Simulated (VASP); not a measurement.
# IrC (F-43m) in VASP: notebook

One crystal, IrC, is run at these levels: PBE; tasks: single point, relaxation of cell and atoms.

Program: VASP 6.6.1. These are calculated values, not measurements. Logs are shortened: lines on timing, memory, paths and dates and some standing lists are left out, and cuts for length are marked.

## Step 1: The undisturbed crystal

It takes space group F-43m (No. 216, cubic). Conventional cell: a = 4.621 Å, b = 4.621 Å, c = 4.621 Å, α = 90.00°, β = 90.00°, γ = 90.00°. Ir (site symmetry -43m) has 4 C at 2.00 Å as nearest neighbours. C (site symmetry -43m) has 4 Ir at 2.00 Å as nearest neighbours.

The cell was built by a generator and needn't be a form met in nature.

## Step 2: Single point, PBE (species swapped into the SiGe type (F-43m, No. 216))

INCAR

```
PREC = Accurate
ENCUT = 520
EDIFF = 1E-6
ISMEAR = 0
SIGMA = 0.1
LREAL = F
LASPH = T
NELM = 100
ALGO = Normal
ISIF = 2
LWAVE = F
LCHARG = F
GGA = PE
NBANDS = 14
```

KPOINTS

```
regular mesh
0
Gamma
  20 20 20
```

POSCAR

```
IrC
1.0
    0.0000000000      2.3104287723      2.3104287723
    2.3104287723      0.0000000000      2.3104287723
    2.3104287723      2.3104287723      0.0000000000
Ir C
1 1
Direct
    0.0000000000      0.0000000000      0.0000000000
    0.2500000000      0.2500000000      0.2500000000
```

Potentials or basis: VASP PAW PBE potentials, release 64 (Ir, C).

Launch:

```
$ cat potpaw_PBE.64/Ir/POTCAR potpaw_PBE.64/C/POTCAR > POTCAR
$ mpirun -np 1 vasp_std > vasp.out
```

OUTCAR:

```text
PREC = Accurate
   ENCUT = 520
   EDIFF = 1E-6
   ISMEAR = 0
   LREAL = F
   LASPH = T
   NELM = 100
   ISIF = 2
   GGA = PE

 ion  position               nearest neighbor table
   1  0.000  0.000  0.000-   2 2.00   2 2.00   2 2.00   2 2.00
   2  0.250  0.250  0.250-   1 2.00   1 2.00   1 2.00   1 2.00

  LATTYP: Found a face centered cubic cell.
 ALAT       =     4.6208575446

  Lattice vectors:

 A1 = (   0.0000000000,   2.3104287723,   2.3104287723)
 A2 = (   2.3104287723,   0.0000000000,   2.3104287723)
 A3 = (   2.3104287723,   2.3104287723,   0.0000000000)

Analysis of symmetry for initial positions (statically):
=====================================================================
 Subroutine PRICEL returns:
 Original cell was already a primitive cell.

 Routine SETGRP: Setting up the symmetry group for a
 face centered cubic supercell.

 Subroutine GETGRP returns: Found 24 space group operations
 (whereof 24 operations were pure point group operations)
 out of a pool of 48 trial point group operations.

The static configuration has the point symmetry T_d .

Analysis of symmetry for dynamics (positions and initial velocities):
=====================================================================
 Subroutine PRICEL returns:
 Original cell was already a primitive cell.

 Routine SETGRP: Setting up the symmetry group for a
 face centered cubic supercell.

 Subroutine GETGRP returns: Found 24 space group operations
 (whereof 24 operations were pure point group operations)
 out of a pool of 48 trial point group operations.

The dynamic configuration has the point symmetry T_d .

 Subroutine INISYM returns: Found 24 space group operations
 (whereof 24 operations are pure point group operations),
 and found     1 'primitive' translations

----------------------------------------------------------------------------------------

                                     Primitive cell

  volume of cell :      24.6665

  direct lattice vectors                    reciprocal lattice vectors
     0.000000000  2.310428772  2.310428772    -0.216410047  0.216410047  0.216410047
     2.310428772  0.000000000  2.310428772     0.216410047 -0.216410047  0.216410047
     2.310428772  2.310428772  0.000000000     0.216410047  0.216410047 -0.216410047

  length of vectors
     3.267439705  3.267439705  3.267439705     0.374833197  0.374833197  0.374833197

  position of ions in fractional coordinates (direct lattice)
     0.000000000  0.000000000  0.000000000
     0.250000000  0.250000000  0.250000000

  ion indices of the primitive-cell ions
   primitive index   ion index
                 1           1
                 2           2

----------------------------------------------------------------------------------------

 KPOINTS: regular mesh

Automatic generation of k-mesh.
 Grid dimensions read from file:
 generate k-points for:   20   20   20

 Generating k-lattice:

  Cartesian coordinates                     Fractional coordinates (reciprocal lattice)
    -0.010820502  0.010820502  0.010820502     0.050000000  0.000000000  0.000000000
     0.010820502 -0.010820502  0.010820502     0.000000000  0.050000000  0.000000000
     0.010820502  0.010820502 -0.010820502     0.000000000  0.000000000  0.050000000

  Length of vectors
     0.018741660  0.018741660  0.018741660

  Shift w.r.t. Gamma in fractional coordinates (k-lattice)
     0.000000000  0.000000000  0.000000000

 Subroutine IBZKPT returns following result:
 ===========================================

 Found    256 irreducible k-points:

 Following reciprocal coordinates:
            Coordinates               Weight
  0.000000  0.000000  0.000000      1.000000
  0.050000  0.000000  0.000000      8.000000
  0.100000  0.000000  0.000000      8.000000
  0.150000  0.000000  0.000000      8.000000
  0.200000  0.000000  0.000000      8.000000
  0.250000  0.000000  0.000000      8.000000
[... 16 lines left out ...]
 -0.400000  0.050000  0.000000     24.000000
 -0.350000  0.050000  0.000000     24.000000
 [... further k-points ...]
   k-points           NKPTS =    256   k-points in BZ     NKDIM =    256   number of bands    NBANDS=     14
   number of dos      NEDOS =    301   number of ions     NIONS =      2
   total plane-waves  NPLWV =  13824
   dimension x,y,z NGX =    24 NGY =   24 NGZ =   24
   dimension x,y,z NGXF=    48 NGYF=   48 NGZF=   48
   ions per type =               1   1
   NGX,Y,Z   is equivalent  to a cutoff of  12.21, 12.21, 12.21 a.u.
   NGXF,Y,Z  is equivalent  to a cutoff of  24.42, 24.42, 24.42 a.u.
 SYSTEM =  unknown system
   PREC   = accura    normal or accurate (medium, high low for compatibility)
   ISTART =      0    job   : 0-new  1-cont  2-samecut
   ICHARG =      2    charge: 1-file 2-atom 10-const
   ISPIN  =      1    spin polarized calculation?
   LNONCOLLINEAR =      F non collinear calculations
   LSORBIT =      F    spin-orbit coupling
   LASPH  =      T    aspherical Exc in radial PAW
   ENCUT  =  520.0 eV  38.22 Ry    6.18 a.u.   6.08  6.08  6.08*2*pi/ulx,y,z
   NELM   =    100;   NELMIN=  2; NELMDL= -5     # of ELM steps
   EDIFF  = 0.1E-05   stopping-criterion for ELM
   LREAL  =      F    real-space projection
   EDIFFG = 0.1E-04   stopping-criterion for IOM
   NSW    =      0    number of steps for IOM
   IBRION =     -1    ionic relax: 0-MD 1-quasi-New 2-CG
   NFREE  =      0    steps in history (QN), initial steepest desc. (CG)
   ISIF   =      2    stress and relaxation
   ISYM   =      2    0-nonsym 1-usesym 2-fastsym
   POTIM  = 0.5000    time-step for ionic-motion
   TEBEG  =    0.0;   TEEND  =   0.0 temperature during run
   PSTRESS=    0.0 pullay stress
   NELECT =      13.0000    total number of electrons
   NUPDOWN=      -1.0000    fix difference up-down
   EMIN   =  10.00;   EMAX   =-10.00  energy-range for DOS
   EFERMI =   0.00;   METHOD = LEGACY
   ISMEAR =     0;   SIGMA  =   0.10  broadening in eV -4-tet -1-fermi 0-gaus
   EFERMI_NEDOS =   21; number of points for ismear=-14 and -15
   IALGO  =     38    algorithm
   IMIX   =      4    mixing-type and parameters
     AMIX     =   0.40;   BMIX     =  1.00
     AMIX_MAG =   1.60;   BMIX_MAG =  1.00
  volume/ion in A,a.u.               =      12.33        83.23
  Fermi-wavevector in a.u.,A,eV,Ry     =   1.322371  2.498919 23.792038  1.748665
  Thomas-Fermi vector in A             =   2.452057
   LORBIT       =      0    0 simple, 1 ext, 2 COOP (PROOUT), +10 PAW based schemes
   GGA     = PE    functional components
   LHFCALC =     F    Hartree Fock is set to
   AEXX    =    0.0000 exact exchange contribution
   IVDW    =     0    specifies the selected vdW correction
   LEPSILON=     F    determine dielectric tensor
   LRPA    =     F    only Hartree local field effects (RPA)
 non-spin polarized calculation
 Gauss-broadening in eV      SIGMA  =   0.10
  energy-cutoff  :      520.00
  volume of cell :       24.67
 maximum number of plane-waves:       684
   NGX = 13   NGY = 13   NGZ = 13

 number of electron      13.0000000 magnetization

 Free energy of the ion-electron system (eV)
  ---------------------------------------------------
  ext. energy  EPLUGINS =         0.00000000
  ---------------------------------------------------
  free energy    TOTEN  =       -17.00312965 eV

  energy without entropy =      -16.99958111  energy(sigma->0) =      -17.00135538

 E-fermi :   7.4744     XC(G=0): -12.3290

 val. band max:        7.4733085540   @ k =   0.4500   0.3000   0.0000
 cond. band min:       7.4836964724   @ k =  -0.3500   0.3000   0.0500
 fundamental gap:      0.0103879184
 Fermi energy:         7.4743634652

 k-point     1 :       0.0000    0.0000    0.0000
  band No.  band energies     occupation
      1      -6.7056      2.00000
      2       0.8156      2.00000
      3       0.8156      2.00000
      4       0.8156      2.00000
      5       5.1037      2.00000
      6       5.1037      2.00000
      7      10.9978      0.00000
      8      13.7635      0.00000
      9      13.7635      0.00000
     10      13.7635      0.00000
     11      21.1795      0.00000
     12      21.1795      0.00000
     13      21.1795      0.00000
     14      25.2162      0.00000

 k-point     2 :       0.0500    0.0000    0.0000
  band No.  band energies     occupation
      1      -6.6614      2.00000
      2       0.7877      2.00000
      3       0.8394      2.00000
      4       0.8394      2.00000
      5       5.0889      2.00000
      6       5.0889      2.00000
      7      11.1001      0.00000
      8      13.6460      0.00000
      9      13.7460      0.00000
     10      13.7460      0.00000
     11      20.7652      0.00000
     12      21.2131      0.00000
     13      21.2131      0.00000
     14      25.4551      0.00000

 k-point     3 :       0.1000    0.0000    0.0000
  band No.  band energies     occupation
      1      -6.5320      2.00000
      2       0.7141      2.00000
      3       0.9072      2.00000
      4       0.9072      2.00000
      5       5.0519      2.00000
      6       5.0519      2.00000
      7      11.3772      0.00000
      8      13.3157      0.00000
      9      13.6817      0.00000
     10      13.6817      0.00000
     11      19.8341      0.00000
     12      21.3171      0.00000
     13      21.3171      0.00000
     14      25.8840      0.00000
[... 324 lines left out ...]
 k-point    23 :      -0.4000    0.0500    0.0000
  band No.  band energies     occupation
      1      -4.9434      2.00000
      2       1.0952      2.00000
      3       1.4598      2.00000
      4       1.4938      2.00000
      5       5.4187      2.00000
      6       5.6720      2.00000
      7       7.1946      1.99992
      8      11.2863      0.00000
      9      11.6311      0.00000
     10      14.3028      0.00000
     11      17.9532      0.00000
     12      22.4136      0.00000
     13      22.9650      0.00000
     14      25.7423      0.00000

 k-point    24 :      -0.3500    0.0500    0.0000
  band No.  band energies     occupation
      1      -5.1175      2.00000
      2       0.8341      2.00000
      3       1.4404      2.00000
      4       1.4541      2.00000
      5       5.1982      2.00000
      6       5.5300      2.00000
      7       8.0504      0.00000
      8      11.6164      0.00000
      9      12.0792      0.00000
     10      14.3206      0.00000
     11      17.4489      0.00000
     12      22.1803      0.00000
     13      22.9076      0.00000
     14      26.0766      0.00000

 [... further k-points ...]

------------------------ aborting loop because EDIFF is reached ----------------------------------------

  FORCE on cell =-STRESS in cart. coord.  units (eV):
  Direction    XX          YY          ZZ          XY          YZ          ZX
  --------------------------------------------------------------------------------------
  -------------------------------------------------------------------------------------
  Total        0.3044117      0.3044117      0.3044117      0.0000000     -0.0000000      0.0000000
  in kB       19.7726150     19.7726150     19.7726150      0.0000000     -0.0000000      0.0000000
  external PRESSURE =      19.7726150 kB  Pullay stress =       0.0000000 kB

 VOLUME and BASIS-vectors are now :
 -----------------------------------------------------------------------------
  energy-cutoff  :      520.00
  volume of cell :       24.67
      direct lattice vectors                 reciprocal lattice vectors
     0.000000000  2.310428772  2.310428772    -0.216410047  0.216410047  0.216410047
     2.310428772  0.000000000  2.310428772     0.216410047 -0.216410047  0.216410047
     2.310428772  2.310428772  0.000000000     0.216410047  0.216410047 -0.216410047

 POSITION                                       TOTAL-FORCE (eV/Angst)
 -----------------------------------------------------------------------------------
      0.00000      0.00000      0.00000         0.000000      0.000000      0.000000
      1.15521      1.15521      1.15521        -0.000000     -0.000000     -0.000000
 -----------------------------------------------------------------------------------
    total drift:                               -0.000000     -0.000000     -0.000000

  FREE ENERGIE OF THE ION-ELECTRON SYSTEM (eV)
  ---------------------------------------------------
  free  energy   TOTEN  =       -17.0031296510 eV

  energy  without entropy=      -16.9995811097  energy(sigma->0) =      -17.00135538
```

Run time: 20 s. Hardware: 1 thread of Intel Xeon 6975P-C (Granite Rapids), shared host; peak memory 0.21 GiB.

Results:

```yaml
Free_energy: -17.0031 eV
Pressure: 2.0 GPa
Band_gap_on_the_k_mesh: none (metal or under the smearing width)
```

Levels at points of the mesh, in eV from the Fermi level:
| k point | band 4 | band 5 | band 6 | band 7 | band 8 | band 9 |
| --- | --- | --- | --- | --- | --- | --- |
| (0.00, 0.00, 0.00) | -6.66 | -2.37 | -2.37 | 3.52 | 6.29 | 6.29 |
| (0.50, 0.00, 0.00) | -5.99 | -1.77 | -1.77 | -0.91 | 3.73 | 3.73 |
| (0.50, 0.50, 0.00) | -3.85 | -3.07 | -1.30 | -0.19 | 0.72 | 0.72 |

Spin-orbit coupling is left out, which matters for the levels of Ir.

(Part 1 of 2 ends here.)
